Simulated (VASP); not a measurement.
# BaGeSe3 in VASP: notebook, part 2 of 2

VASP 6.6.1. Earlier steps stand in the parts before.

### 4 Single point, LDA

This run uses another cell than the first one, of 26.33 Å³/atom, 1.106 times its volume.

INCAR

```
ALGO = Normal
EDIFF = 1E-6
ENCUT = 520
GGA = CA
ISIF = 2
ISMEAR = 1
LASPH = True
LCHARG = False
LREAL = False
LWAVE = False
NBANDS = 29
NELM = 60
PREC = Accurate
SIGMA = 0.15
```

KPOINTS

```
k-points
0
Gamma
  6 6 6
```

POSCAR

```
BaGeSe3
1.0
    5.1209474274      0.0000000000      0.0000000000
    0.0000000000      5.1209474274      0.0000000000
    0.0000000000      0.0000000000      5.0205366935
Ba Ge Se
1 1 3
Direct
    0.0000000000      0.0000000000      0.0000000000
    0.5000000000      0.5000000000      0.5000000000
    0.5000000000      0.5000000000      0.0000000000
    0.5000000000      0.0000000000      0.5000000000
    0.0000000000      0.5000000000      0.5000000000
```

Potentials or basis: VASP PAW LDA potentials, release 64 (Ba_sv, Ge_d, Se).

The run is started by

```
$ cat potpaw_LDA.64/Ba_sv/POTCAR potpaw_LDA.64/Ge_d/POTCAR potpaw_LDA.64/Se/POTCAR > POTCAR
$ mpirun -np 1 vasp_std > vasp.out
```

OUTCAR:

```text
EDIFF = 1E-6
   ENCUT = 520
   GGA = CA
   ISIF = 2
   ISMEAR = 1
   LASPH = True
   LREAL = False
   NELM = 60
   PREC = Accurate

 ion  position               nearest neighbor table
   1  0.000  0.000  0.000-   4 3.59   5 3.59   4 3.59   5 3.59   5 3.59   5 3.59   4 3.59   4 3.59
                             3 3.62   3 3.62   3 3.62   3 3.62
   2  0.500  0.500  0.500-   3 2.51   3 2.51   5 2.56   4 2.56   4 2.56   5 2.56
   3  0.500  0.500  0.000-   2 2.51   2 2.51   1 3.62   1 3.62   1 3.62   1 3.62
   4  0.500  0.000  0.500-   2 2.56   2 2.56   1 3.59   1 3.59   1 3.59   1 3.59
   5  0.000  0.500  0.500-   2 2.56   2 2.56   1 3.59   1 3.59   1 3.59   1 3.59

  LATTYP: Found a simple tetragonal cell.
 ALAT       =     5.1209474274
 C/A-ratio  =     0.9803921569

  Lattice vectors:

 A1 = (   5.1209474274,   0.0000000000,   0.0000000000)
 A2 = (   0.0000000000,   5.1209474274,   0.0000000000)
 A3 = (   0.0000000000,   0.0000000000,   5.0205366935)

Analysis of symmetry for initial positions (statically):
=====================================================================
 Subroutine PRICEL returns:
 Original cell was already a primitive cell.

 Routine SETGRP: Setting up the symmetry group for a
 simple tetragonal supercell.

 Subroutine GETGRP returns: Found 16 space group operations
 (whereof 16 operations were pure point group operations)
 out of a pool of 16 trial point group operations.

The static configuration has the point symmetry D_4h.

Analysis of symmetry for dynamics (positions and initial velocities):
=====================================================================
 Subroutine PRICEL returns:
 Original cell was already a primitive cell.

 Routine SETGRP: Setting up the symmetry group for a
 simple tetragonal supercell.

 Subroutine GETGRP returns: Found 16 space group operations
 (whereof 16 operations were pure point group operations)
 out of a pool of 16 trial point group operations.

[... 126 lines left out ...]
     AMIX_MAG =   1.60;   BMIX_MAG =  1.00
  volume/ion in A,a.u.               =      26.33       177.70
  Fermi-wavevector in a.u.,A,eV,Ry     =   1.118599  2.113845 17.024469  1.251263
  Thomas-Fermi vector in A             =   2.255231
   LORBIT       =      0    0 simple, 1 ext, 2 COOP (PROOUT), +10 PAW based schemes
   GGA     = CA    functional components
   LHFCALC =     F    Hartree Fock is set to
   AEXX    =    0.0000 exact exchange contribution
   IVDW    =     0    specifies the selected vdW correction
   LEPSILON=     F    determine dielectric tensor
   LRPA    =     F    only Hartree local field effects (RPA)
 non-spin polarized calculation
 Methfessel and Paxton  Order N= 1 SIGMA  =   0.15
  energy-cutoff  :      520.00
  volume of cell :      131.66
 maximum number of plane-waves:      3591
 NGX is ok and might be reduce to    40
   NGX = 19   NGY = 19   NGZ = 19

 number of electron      42.0000000 magnetization

 Free energy of the ion-electron system (eV)
  ---------------------------------------------------
  ext. energy  EPLUGINS =         0.00000000
  ---------------------------------------------------
  free energy    TOTEN  =       -23.94744510 eV

  energy without entropy =      -23.93411775  energy(sigma->0) =      -23.94300265

 E-fermi :   3.2079     XC(G=0):  -9.8090

 val. band max:        3.2046970179   @ k =   0.3333   0.0000   0.5000
 cond. band min:       3.2165284404   @ k =   0.5000   0.0000   0.3333
 fundamental gap:      0.0118314225
 Fermi energy:         3.2079357670

 k-point     1 :       0.0000    0.0000    0.0000
  band No.  band energies     occupation
      1     -23.9419      2.00000
      2     -21.6597      2.00000
      3     -21.6515      2.00000
      4     -21.6159      2.00000
      5     -21.6159      2.00000
      6     -21.6146      2.00000
[... 757 lines left out ...]
     28       8.6015      0.00000
     29       9.1736      0.00000

 [... further k-points ...]

------------------------ aborting loop because EDIFF is reached ----------------------------------------

  FORCE on cell =-STRESS in cart. coord.  units (eV):
  Direction    XX          YY          ZZ          XY          YZ          ZX
  --------------------------------------------------------------------------------------
  -------------------------------------------------------------------------------------
  Total       -1.7833266     -1.7833266     -0.6347136      0.0000000      0.0000000      0.0000000
  in kB      -21.7015470    -21.7015470     -7.7239168      0.0000000      0.0000000      0.0000000
  external PRESSURE =     -17.0423369 kB  Pullay stress =       0.0000000 kB

 VOLUME and BASIS-vectors are now :
 -----------------------------------------------------------------------------
  energy-cutoff  :      520.00
  volume of cell :      131.66
      direct lattice vectors                 reciprocal lattice vectors
     5.120947427  0.000000000  0.000000000     0.195276365  0.000000000  0.000000000
     0.000000000  5.120947427  0.000000000     0.000000000  0.195276365  0.000000000
     0.000000000  0.000000000  5.020536694     0.000000000  0.000000000  0.199181893

 POSITION                                       TOTAL-FORCE (eV/Angst)
 -----------------------------------------------------------------------------------
      0.00000      0.00000      0.00000         0.000000      0.000000      0.000000
      2.56047      2.56047      2.51027         0.000000      0.000000      0.000000
      2.56047      2.56047      0.00000         0.000000      0.000000      0.000000
      2.56047      0.00000      2.51027         0.000000      0.000000      0.000000
      0.00000      2.56047      2.51027         0.000000      0.000000      0.000000
 -----------------------------------------------------------------------------------
    total drift:                               -0.000000      0.000000     -0.000000

  FREE ENERGIE OF THE ION-ELECTRON SYSTEM (eV)
  ---------------------------------------------------
  free  energy   TOTEN  =       -23.9474451004 eV

  energy  without entropy=      -23.9341177451  energy(sigma->0) =      -23.94300265
```

OSZICAR:

```text
N       E                     dE             d eps       ncg     rms          rms(c)
DAV:   1     0.335684672558E+03    0.33568E+03   -0.18997E+04  3004   0.205E+03
DAV:   2     0.202317851748E+02   -0.31545E+03   -0.30301E+03  2725   0.576E+02
DAV:   3    -0.221928791695E+02   -0.42425E+02   -0.41834E+02  2816   0.124E+02
DAV:   4    -0.242500453653E+02   -0.20572E+01   -0.20497E+01  2945   0.316E+01
DAV:   5    -0.243178041678E+02   -0.67759E-01   -0.67716E-01  3417   0.514E+00    0.602E+00
DAV:   6    -0.239572549305E+02    0.36055E+00   -0.10851E+00  2937   0.770E+00    0.365E+00
DAV:   7    -0.239508912226E+02    0.63637E-02   -0.13218E-01  2756   0.176E+00    0.162E+00
DAV:   8    -0.239480400985E+02    0.28511E-02   -0.17768E-02  3263   0.125E+00    0.225E-01
DAV:   9    -0.239474328948E+02    0.60720E-03   -0.24479E-03  3149   0.398E-01    0.608E-02
DAV:  10    -0.239474415431E+02   -0.86483E-05   -0.56977E-04  3090   0.221E-01    0.495E-02
DAV:  11    -0.239474486355E+02   -0.70924E-05   -0.14302E-04  2733   0.616E-02    0.153E-02
DAV:  12    -0.239474453156E+02    0.33199E-05   -0.23480E-05  2753   0.267E-02    0.608E-03
DAV:  13    -0.239474451004E+02    0.21524E-06   -0.41609E-06  2704   0.252E-02
   1 F= -.23947445E+02 E0= -.23943003E+02  d E =-.133274E-01
```

It took 49 s on 1 thread of Intel Xeon 6975P-C (Granite Rapids), shared host; peak memory 0.3 GiB.

What came out:

```
Free energy            : -23.9474 eV
Pressure               : -1.7 GPa
Band gap on the k mesh : zero (band 21 reaches 3.75 eV, above the bottom of band 22 at 2.70 eV)
```

Levels at points of the mesh, in eV from the Fermi level:
```
           k point  band 18  band 19  band 20  band 21  band 22  band 23  band 24  band 25
(0.00, 0.00, 0.00)    -0.89    -0.86    -0.39    -0.34    -0.34     2.50     2.60     3.20
(0.50, 0.00, 0.00)    -1.50    -1.48    -0.96    -0.88     0.73     2.37     3.85     4.72
(0.50, 0.50, 0.00)    -1.74    -1.74    -0.78     0.31     1.64     2.44     2.44     4.21
(0.00, 0.00, 0.50)    -1.61    -1.61    -0.95    -0.95     0.97     2.46     3.81     4.90
(0.50, 0.00, 0.50)    -1.62    -1.62    -0.77     0.38     1.87     2.37     2.55     4.33
(0.50, 0.50, 0.50)    -0.73     0.49     0.54     0.54     1.74     1.74     2.01     3.50
```

Caveat: spin-orbit coupling is left out, which moves the levels of the heavy elements.

### 5 The runs side by side

```csv
cell,k mesh,smearing,gap on the mesh (eV),pressure (GPa)
"a = 4.920 Å, 5 atoms",4 × 4 × 4,gaussian 0.1 eV,none,4.5
"a = 5.121, b = 5.121, c = 4.966 Å, 5 atoms",6 × 6 × 6,methfessel-paxton 0.15 eV,none,-1.1
"a = 5.121, b = 5.121, c = 5.021 Å, 5 atoms",6 × 6 × 6,methfessel-paxton 0.15 eV,none,-1.7
```

Alike in all rows: task single point; level LDA; potentials or basis VASP PAW LDA potentials, release 64 (Ba_sv, Ge_d, Se); no spin polarisation; cutoff (eV) 520.

Caveats: spin-orbit coupling is left out, which moves the levels of the heavy elements.

Absolute energies hang on the potentials; compare differences alone.
